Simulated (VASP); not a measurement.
## CrB2: convergence with the k-mesh and precision settings

A convergence test on CrB2: the k-mesh and precision settings. The atoms are off their equilibrium sites, so that forces can be compared too. The series runs use PBEsol. The k-mesh tried: 3 3 2; 4 4 3; 5 5 4; 6 6 5; 7 7 6; 10 10 9; 13 13 11; 16 16 13. The precision settings tried: PREC = Low; PREC = Medium; PREC = Normal; PREC = Single; PREC = Accurate; LREAL = Auto; ADDGRID = .TRUE.; LASPH = .FALSE.. The atoms of the start are displaced at random from the sites of a P6/mmm cell.

Method: PBEsol, spin-polarised from a ferromagnetic start (one magnetic atom a cell); plane waves and PAW (Cr_pv, B), in VASP 6.6.1.

### Step 1. The structure

It takes space group P1 (No. 1, triclinic). Conventional cell: a = 2.970 Å, b = 2.970 Å, c = 3.070 Å, α = 90.00°, β = 90.00°, γ = 120.00°. Cr has 12 B at 2.24 to 2.39 Å nearest. Nearest to B lie 3 B at 1.66 to 1.77 Å and 6 Cr at 2.24 to 2.36 Å. Nearest to B lie 3 B at 1.66 to 1.77 Å and 6 Cr at 2.24 to 2.39 Å. Farther neighbours are not listed.

### Step 2. K-mesh: 3 3 2

The sum over the zone converges with the mesh, fast for insulators and slowly for metals. PBEsol restores the gradient expansion of exchange and is tuned for the cells of solids.

INCAR reads:

```
SYSTEM = CrB2
PREC = Accurate
ENCUT = 420
EDIFF = 1E-06
NELM = 100
ISMEAR = -1
SIGMA = 0.05
LREAL = .FALSE.
ALGO = Normal
GGA = PS
NBANDS = 18
ISPIN = 2
MAGMOM = 3 0 0
LASPH = .TRUE.
LMAXMIX = 4
LORBIT = 11
LWAVE = .FALSE.
LCHARG = .FALSE.
KPAR = 2
NCORE = 2
ISIF = 2
```

POSCAR reads:

```
CrB2
1.0
    2.9700000000      0.0000000000      0.0000000000
   -1.4850000000      2.5720954492      0.0000000000
    0.0000000000      0.0000000000      3.0700000000
Cr B
1 2
Direct
    0.0098560000      0.0203000000      0.0028220000
    0.3340810000      0.6744980000      0.4848620000
    0.6664400000      0.3203270000      0.5138220000
```

KPOINTS reads:

```
Automatic mesh
0
Gamma
3 3 2
0 0 0
```

Potentials, in the order of the species: Cr_pv and B (PBE family, release 64).

The run is started by

```console
mpirun -np 4 vasp_std
```

The program printed:

```text
[banner, memory and clock lines left out]
running    4 mpi-ranks, on    1 nodes
 distrk:  each k-point on    2 cores,    2 groups
 distr:  one band on    2 cores,    1 groups

 POSCAR found type information on POSCAR CrB
 POSCAR found :  2 types and       3 ions
|                                                                             |
|               ----> ADVICE to this user running VASP <----                  |
|                                                                             |
|     You enforced a specific xc type in the INCAR file but a different       |
|     [... a line on the potential file left out ...]
|     I HOPE YOU KNOW WHAT YOU ARE DOING!                                     |
|                                                                             |

 LDA part: xc-table for (Slater+PW92), standard interpolation
 POSCAR, INCAR and KPOINTS ok, starting setup
 FFT: planning ... GRIDC
 FFT: planning ... GRID_SOFT
 FFT: planning ... GRID
 WAVECAR not read
 entering main loop
       N       E                     dE             d eps       ncg     rms          rms(c)
DAV:   1     0.110582722704E+03    0.11058E+03   -0.79733E+03   720   0.910E+02
DAV:   2    -0.265766178596E+02   -0.13716E+03   -0.13108E+03   738   0.281E+02
DAV:   3    -0.303312326300E+02   -0.37546E+01   -0.37016E+01   884   0.504E+01
DAV:   4    -0.303604613474E+02   -0.29229E-01   -0.29148E-01   852   0.440E+00
DAV:   5    -0.303606525630E+02   -0.19122E-03   -0.19108E-03   864   0.364E-01    0.236E+01
DAV:   6    -0.278998570865E+02    0.24608E+01   -0.36156E+01   840   0.636E+01    0.163E+01
DAV:   7    -0.254141815960E+02    0.24857E+01   -0.11084E+01   778   0.425E+01    0.593E+00
DAV:   8    -0.252756762242E+02    0.13851E+00   -0.34537E-01   806   0.593E+00    0.234E+00
DAV:   9    -0.252663685078E+02    0.93077E-02   -0.58232E-02   860   0.233E+00    0.116E+00
DAV:  10    -0.252591940230E+02    0.71745E-02   -0.16775E-02   780   0.149E+00    0.552E-01
DAV:  11    -0.252596182310E+02   -0.42421E-03   -0.10206E-03   824   0.256E-01    0.188E-01
DAV:  12    -0.252597430178E+02   -0.12479E-03   -0.21441E-04   864   0.142E-01    0.977E-02
DAV:  13    -0.252597439353E+02   -0.91750E-06   -0.51587E-05   776   0.533E-02    0.460E-02
DAV:  14    -0.252597316695E+02    0.12266E-04   -0.23885E-05   824   0.524E-02    0.144E-02
DAV:  15    -0.252597322631E+02   -0.59366E-06   -0.22223E-06   698   0.120E-02
   1 F= -.25259732E+02 E0= -.25251828E+02  d E =-.158081E-01  mag=     1.6867
```

Run time: 6.6 s. Hardware: 4 MPI ranks of Intel Xeon Platinum 8488C (Sapphire Rapids), shared host; peak memory 0.46 GiB; 24 s of CPU time.

The logs omit lines about the potential files and the build; timing stands in the text.

From OUTCAR (step 2):

```text
ion  position               nearest neighbor table
   1  0.010  0.020  0.003-   3 2.24   2 2.24   3 2.26   2 2.27   3 2.28   2 2.28   3 2.31   2 2.32
                             3 2.34   2 2.35   2 2.36   3 2.39
   2  0.334  0.674  0.485-   3 1.66   3 1.72   3 1.77   1 2.24   1 2.27   1 2.28   1 2.32   1 2.35
                             1 2.36
   3  0.666  0.320  0.514-   2 1.66   2 1.72   2 1.77   1 2.24   1 2.26   1 2.28   1 2.31   1 2.34
                             1 2.39

  LATTYP: Found a hexagonal cell.
 ALAT       =     2.9700000000
 C/A-ratio  =     1.0336700337

 Subroutine GETGRP returns: Found  1 space group operations
 (whereof  1 operations were pure point group operations)

The static configuration has the point symmetry C_1 .

 Found     10 irreducible k-points:

   k-points           NKPTS =     10   k-points in BZ     NKDIM =     10   number of bands    NBANDS=     18

   dimension x,y,z NGX =    20 NGY =   20 NGZ =   24
   dimension x,y,z NGXF=    40 NGYF=   40 NGZF=   48

   ENCUT  =  420.0 eV  30.87 Ry    5.56 a.u.   4.96  4.96  5.13*2*pi/ulx,y,z

   NELECT =      18.0000    total number of electrons

 k-points in reciprocal lattice and weights: Automatic mesh
   0.00000000  0.00000000  0.00000000       0.056
   0.33333333 -0.00000000  0.00000000       0.111
   0.00000000  0.33333333  0.00000000       0.111
  -0.33333333  0.33333333  0.00000000       0.111
   0.33333333  0.33333333  0.00000000       0.111
   0.00000000  0.00000000  0.50000000       0.056
   0.33333333 -0.00000000  0.50000000       0.111
   0.00000000  0.33333333  0.50000000       0.111
  -0.33333333  0.33333333  0.50000000       0.111
   0.33333333  0.33333333  0.50000000       0.111

 average (electrostatic) potential at core
       1 -66.4039       2 -22.5778       3 -22.5737

 E-fermi :  10.0721

 spin component 1
 k-point     1 :       0.0000    0.0000    0.0000
  band No.  band energies     occupation
    ...
      6       6.4384      1.00000
      7       6.5514      1.00000
      8       7.5378      1.00000
      9       9.5321      0.99998
     10       9.5847      0.99994
     11      12.0277      0.00000
     12      12.6282      0.00000
     13      15.0259      0.00000
     14      16.1089      0.00000
     15      16.3093      0.00000
    ...

 k-point     2 :       0.3333   -0.0000    0.0000
  band No.  band energies     occupation
    ...
      5       2.6958      1.00000
      6       6.1840      1.00000
      7       6.2898      1.00000
      8       6.7663      1.00000
      9       9.2626      1.00000
     10      10.1063      0.33542
     11      10.3411      0.00459
     12      12.7398      0.00000
     13      16.3074      0.00000
     14      16.4588      0.00000
    ...

 k-point     3 :       0.0000    0.3333    0.0000
  band No.  band energies     occupation
    ...
      5       2.6205      1.00000
      6       6.3145      1.00000
      7       6.5561      1.00000
      8       6.6254      1.00000
      9       9.2572      1.00000
     10      10.1406      0.20258
     11      10.3023      0.00992
     12      12.5091      0.00000
     13      16.3077      0.00000
     14      16.4589      0.00000
    ...

 k-point     4 :      -0.3333    0.3333    0.0000
  band No.  band energies     occupation
    ...
      5       2.7792      1.00000
      6       6.1047      1.00000
      7       6.1862      1.00000
      8       6.6906      1.00000
      9       9.2825      1.00000
     10      10.1247      0.25884
     11      10.3083      0.00881
     12      12.8990      0.00000
     13      16.3075      0.00000
     14      16.4731      0.00000
    ...

 k-point     5 :       0.3333    0.3333    0.0000
  band No.  band energies     occupation
    ...
      7       7.0420      1.00000
      8       7.2741      1.00000
      9       9.4105      1.00000
     10       9.4816      0.99999
     11       9.6693      0.99968
     12      15.7151      0.00000
     13      15.9160      0.00000
     14      16.3092      0.00000
     15      19.3182      0.00000
     16      19.6303      0.00000
    ...

 k-point     6 :       0.0000    0.0000    0.5000
  band No.  band energies     occupation
    ...
      8       8.3433      1.00000
      9       8.3738      1.00000
     10       9.1635      1.00000
     11       9.5693      0.99996
     12      10.0216      0.73295
     13      16.3091      0.00000
     14      16.8883      0.00000
     15      19.0976      0.00000
     16      20.0209      0.00000
     17      21.0793      0.00000
    ...

  Total       -1.2987904     -0.4770551     -1.0647070      0.1553108      0.0308133      0.0087171
  in kB      -88.7294393    -32.5909659    -72.7375676     10.6103633      2.1050728      0.5955272
  external PRESSURE =     -64.6859909 kB  Pullay stress =       0.0000000 kB

  energy-cutoff  :      420.00
  volume of cell :       23.45
      direct lattice vectors                 reciprocal lattice vectors
     2.970000000  0.000000000  0.000000000     0.336700337  0.194394030  0.000000000
    -1.485000000  2.572095449  0.000000000     0.000000000  0.388788060  0.000000000
     0.000000000  0.000000000  3.070000000     0.000000000  0.000000000  0.325732899

 POSITION                                       TOTAL-FORCE (eV/Angst)
 -----------------------------------------------------------------------------------
     -0.00087      0.05221      0.00866         0.086644     -0.773285     -0.108926
     -0.00941      1.73487      1.48853         0.377858     -0.633437      0.612841
      1.50364      0.82391      1.57743        -0.464502      1.406722     -0.503915
 -----------------------------------------------------------------------------------
    total drift:                                0.000018     -0.000146      0.000100

  FREE ENERGIE OF THE ION-ELECTRON SYSTEM (eV)
  ---------------------------------------------------
  free  energy   TOTEN  =       -25.2597322631 eV

  energy  without entropy=      -25.2439241361  energy(sigma->0) =      -25.25182820

 total charge
# of ion       s       p       d       tot
------------------------------------------
    1        0.270   6.347   4.372  10.989
    2        0.678   1.352   0.000   2.030
    3        0.678   1.353   0.000   2.031
--------------------------------------------------
tot          1.627   9.052   4.372  15.050

 magnetization (x)
# of ion       s       p       d       tot
------------------------------------------
    1        0.011   0.007   1.771   1.789
    2       -0.011  -0.049   0.000  -0.061
    3       -0.011  -0.049   0.000  -0.060
--------------------------------------------------
tot         -0.011  -0.091   1.771   1.668

[... 6 further parts left out ...]
```

The cell holds one magnetic atom, so no antiferromagnetic order fits into it. The PAW data sets were made with PBE, which is usual practice but a small mismatch for other functionals.

This step gave:

```yaml
scf_cycles: 15
electrons: 18
bands: 18
irreducible_k_points: 10
symmetry_operations: 1
free_energy_toten: -25.26 eV
energy_at_zero_smearing: -25.25 eV
fermi_energy: 10.07 eV
pressure: -6.469 GPa
moment_of_the_cell_from_the_last_line_of_the_log: 1.687 μB
metallic: yes
```

Spin moment in the PAW sphere by atom:

```tsv
atom	spin moment in the PAW sphere (μB)
Cr1	1.79
B2	-0.06
B3	-0.06
```

The series starts at -8.4173 eV an atom and -6.47 GPa, after 15 cycles in 6.6 s.

### Step 3. K-mesh: 4 4 3

INCAR: that of step 2 with these lines changed.

```diff
@@ -18,4 +18,3 @@
 LCHARG = .FALSE.
-KPAR = 2
-NCORE = 2
+KPAR = 4
 ISIF = 2
```

POSCAR is that of step 2.

KPOINTS reads:

```
Automatic mesh
0
Gamma
4 4 3
0 0 0
```

The run is started by

```console
mpirun -np 4 vasp_std
```

The program printed:

```text
[banner, memory and clock lines left out]
running    4 mpi-ranks, on    1 nodes
[...]
[... a notice as in an earlier step ...]

 LDA part: xc-table for (Slater+PW92), standard interpolation
 POSCAR, INCAR and KPOINTS ok, starting setup
[...]
entering main loop
       N       E                     dE             d eps       ncg     rms          rms(c)
DAV:   1     0.106619646611E+03    0.10662E+03   -0.79844E+03  1888   0.898E+02
DAV:   2    -0.270433245921E+02   -0.13366E+03   -0.12754E+03  1920   0.277E+02
DAV:   3    -0.308581760896E+02   -0.38149E+01   -0.37719E+01  2318   0.508E+01
DAV:   4    -0.308846703582E+02   -0.26494E-01   -0.26458E-01  2234   0.420E+00
[...]
DAV:  12    -0.253608149940E+02    0.75861E-04   -0.22326E-04  2318   0.111E-01    0.596E-02
DAV:  13    -0.253608266171E+02   -0.11623E-04   -0.22858E-05  2084   0.425E-02    0.164E-02
DAV:  14    -0.253608262721E+02    0.34500E-06   -0.13279E-06  1296   0.877E-03
   1 F= -.25360826E+02 E0= -.25355265E+02  d E =-.111228E-01  mag=     0.8592
```

The job ended after 10 s (4 MPI ranks; peak memory 0.52 GiB; 37 s of CPU time).

Parts of OUTCAR (step 3):

```text
  Total       -2.0077232     -1.2226882     -2.2288560      0.1481853      0.0208021      0.0127567
  in kB     -137.1615941    -83.5303717   -152.2687184     10.1235727      1.4211353      0.8714976
  external PRESSURE =    -124.3202280 kB  Pullay stress =       0.0000000 kB

 POSITION                                       TOTAL-FORCE (eV/Angst)
 -----------------------------------------------------------------------------------
     -0.00087      0.05221      0.00866         0.048876     -0.490325     -0.084483
     -0.00941      1.73487      1.48853         0.388843     -0.744666      0.494100
      1.50364      0.82391      1.57743        -0.437719      1.234990     -0.409617
 -----------------------------------------------------------------------------------
    total drift:                               -0.000007      0.000015      0.000234

  FREE ENERGIE OF THE ION-ELECTRON SYSTEM (eV)
  ---------------------------------------------------
  free  energy   TOTEN  =       -25.3608262721 eV

  energy  without entropy=      -25.3497034994  energy(sigma->0) =      -25.35526489

 magnetization (x)
# of ion       s       p       d       tot
------------------------------------------
    1        0.005   0.006   0.837   0.848
    2       -0.000  -0.007   0.000  -0.007
    3       -0.000  -0.006   0.000  -0.007
--------------------------------------------------
tot          0.004  -0.007   0.837   0.834

[... 1 part as in an earlier step ...]

[... 2 further parts left out ...]
[key lines of the parts left out:]
E-fermi :  10.2097
```

Against the run before the energy moves by -34.48 meV an atom and the pressure by -5.96 GPa, after 14 cycles in 10 s.

### Step 4. K-mesh: 5 5 4

INCAR is that of step 3.

POSCAR is that of step 3.

KPOINTS reads:

```
Automatic mesh
0
Gamma
5 5 4
0 0 0
```

The run is started by

```console
mpirun -np 4 vasp_std
```

The program printed:

```text
[... set-up lines as in an earlier step ...]
 entering main loop
       N       E                     dE             d eps       ncg     rms          rms(c)
DAV:   1     0.106133145860E+03    0.10613E+03   -0.80343E+03  3688   0.899E+02
DAV:   2    -0.268961274742E+02   -0.13303E+03   -0.12701E+03  3774   0.275E+02
DAV:   3    -0.307820522865E+02   -0.38859E+01   -0.38169E+01  4628   0.507E+01
DAV:   4    -0.308111925878E+02   -0.29140E-01   -0.29008E-01  4364   0.430E+00
[...]
DAV:  14    -0.253544962964E+02    0.16592E-04   -0.45654E-05  4418   0.478E-02    0.372E-02
DAV:  15    -0.253545019131E+02   -0.56166E-05   -0.13212E-05  3984   0.324E-02    0.101E-02
DAV:  16    -0.253545022331E+02   -0.31999E-06   -0.15778E-06  2642   0.123E-02
   1 F= -.25354502E+02 E0= -.25345572E+02  d E =-.178608E-01  mag=     0.9487
```

It took 12 s on 4 MPI ranks; peak memory 0.55 GiB.

OUTCAR, selected parts (step 4):

```text
  Total       -1.9588330     -1.0172518     -2.4139875      0.1759133      0.0324553      0.0076811
  in kB     -133.8215572    -69.4955725   -164.9163388     12.0178629      2.2172477      0.5247516
  external PRESSURE =    -122.7444895 kB  Pullay stress =       0.0000000 kB

 POSITION                                       TOTAL-FORCE (eV/Angst)
 -----------------------------------------------------------------------------------
     -0.00087      0.05221      0.00866         0.056453     -0.560959     -0.096841
     -0.00941      1.73487      1.48853         0.407453     -0.767657      0.504033
      1.50364      0.82391      1.57743        -0.463905      1.328616     -0.407191
 -----------------------------------------------------------------------------------
    total drift:                                0.000003      0.000005      0.000226

  FREE ENERGIE OF THE ION-ELECTRON SYSTEM (eV)
  ---------------------------------------------------
  free  energy   TOTEN  =       -25.3545022331 eV

  energy  without entropy=      -25.3366414723  energy(sigma->0) =      -25.34557185

 magnetization (x)
# of ion       s       p       d       tot
------------------------------------------
    1        0.005   0.007   0.942   0.953
    2       -0.003  -0.009   0.000  -0.012
    3       -0.003  -0.009   0.000  -0.012
--------------------------------------------------
tot         -0.001  -0.012   0.942   0.929

[... 1 part as in an earlier step ...]

[... 2 further parts left out ...]
[key lines of the parts left out:]
E-fermi :  10.1642
```

Against the run before the energy moves by +3.23 meV an atom and the pressure by +0.16 GPa, after 16 cycles in 12 s.

### Step 5. K-mesh: 6 6 5

INCAR is that of step 4.

POSCAR is that of step 4.

KPOINTS reads:

```
Automatic mesh
0
Gamma
6 6 5
0 0 0
```

The run is started by

```console
mpirun -np 4 vasp_std
```

The program printed:

```text
[... set-up lines as in an earlier step ...]
 entering main loop
       N       E                     dE             d eps       ncg     rms          rms(c)
DAV:   1     0.106612064420E+03    0.10661E+03   -0.79965E+03  6648   0.904E+02
DAV:   2    -0.268800687444E+02   -0.13349E+03   -0.12744E+03  6856   0.277E+02
DAV:   3    -0.307893792473E+02   -0.39093E+01   -0.38446E+01  8122   0.512E+01
DAV:   4    -0.308177183970E+02   -0.28339E-01   -0.28255E-01  8026   0.430E+00
[...]
DAV:  14    -0.253536346587E+02   -0.25203E-04   -0.52066E-05  7352   0.774E-02    0.391E-02
DAV:  15    -0.253536355135E+02   -0.85482E-06   -0.14189E-05  7258   0.345E-02    0.836E-03
DAV:  16    -0.253536356945E+02   -0.18104E-06   -0.10366E-06  4322   0.970E-03
   1 F= -.25353636E+02 E0= -.25346103E+02  d E =-.150653E-01  mag=     1.2702
```

Elapsed: 18 s, on 4 MPI ranks; peak memory 0.62 GiB.

From OUTCAR (step 5):

```text
  Total       -1.6786396     -0.8340614     -1.9725491      0.1505521      0.0211428      0.0137049
  in kB     -114.6795943    -56.9805583   -134.7586018     10.2852650      1.4444112      0.9362747
  external PRESSURE =    -102.1395848 kB  Pullay stress =       0.0000000 kB

 POSITION                                       TOTAL-FORCE (eV/Angst)
 -----------------------------------------------------------------------------------
     -0.00087      0.05221      0.00866         0.059887     -0.531477     -0.092671
     -0.00941      1.73487      1.48853         0.360120     -0.682306      0.507301
      1.50364      0.82391      1.57743        -0.420007      1.213783     -0.414630
 -----------------------------------------------------------------------------------
    total drift:                               -0.000002      0.000004      0.000233

  FREE ENERGIE OF THE ION-ELECTRON SYSTEM (eV)
  ---------------------------------------------------
  free  energy   TOTEN  =       -25.3536356945 eV

  energy  without entropy=      -25.3385704098  energy(sigma->0) =      -25.34610305

 magnetization (x)
# of ion       s       p       d       tot
------------------------------------------
    1        0.006   0.009   1.256   1.271
    2       -0.004  -0.012   0.000  -0.016
    3       -0.004  -0.011   0.000  -0.015
--------------------------------------------------
tot         -0.002  -0.015   1.256   1.239

[... 1 part as in an earlier step ...]

[... 2 further parts left out ...]
[key lines of the parts left out:]
E-fermi :  10.2898
```

Against the run before the energy moves by -0.18 meV an atom and the pressure by +2.06 GPa, after 16 cycles in 18 s.

(Continued in part 2 of 3.)

[Lines on the potential files, build, host, timing and source positions are cut from VASP's logs without a mark.]

[Logs are printed without paths, hosts, clocks, repeated set-up lines and the standing remarks that a program may print on its own settings, such as how far it seeks lower states.]

[Hosts, paths, dates, database ids (printed as entryN), source tags and the programs' standing remarks are cut or masked in the printed files.]

[A measured line is paired with the nearest computed mode of its activity, which favours agreement.]

[In band tables of VASP the shares of atoms and orbitals are scaled to a sum of 1 inside the atoms' spheres.]
